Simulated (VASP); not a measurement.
A cell of NaBr (rock salt) near equilibrium:

```
CELL_PARAMETERS angstrom
      0.00000     2.96009     2.96009
      2.96009     0.00000     2.96009
      2.96009     2.96009     0.00000
ATOMIC_POSITIONS crystal
  Na 0.00000 0.00000 0.00000
  Br 0.50000 0.50000 0.50000
```

All values below come from PBEsol GGA, VASP's PBE PAW potentials (set 64) (plane waves; VASP).

| run | ΔE (meV/atom) | σxx | σyy | σzz | largest shear component, with its sign (GPa) | largest force (eV/Å) | gap (eV) |
|---|---|---|---|---|---|---|---|
| as it is | 0.0 | 0.08 | 0.08 | 0.08 | 0.00 | 0.000 | 4.07 |
| after one change | 0.1 | 0.08 | 0.08 | 0.08 | 0.09 | 0.000 | 4.05 |
Stress is in GPa, positive when the cell is compressed; gaps are those on the k-mesh, and 0.00 means metallic.

### Question
What was changed between the two runs?
(A) biaxial strain of -2.0 % in the xy plane
(B) shear strain γ_xy = -1.0 %
(C) uniaxial strain of -4.0 % along z

### Answer
B, shear strain γ_xy = -1.0 %

The compound is NaBr in the rock salt structure.
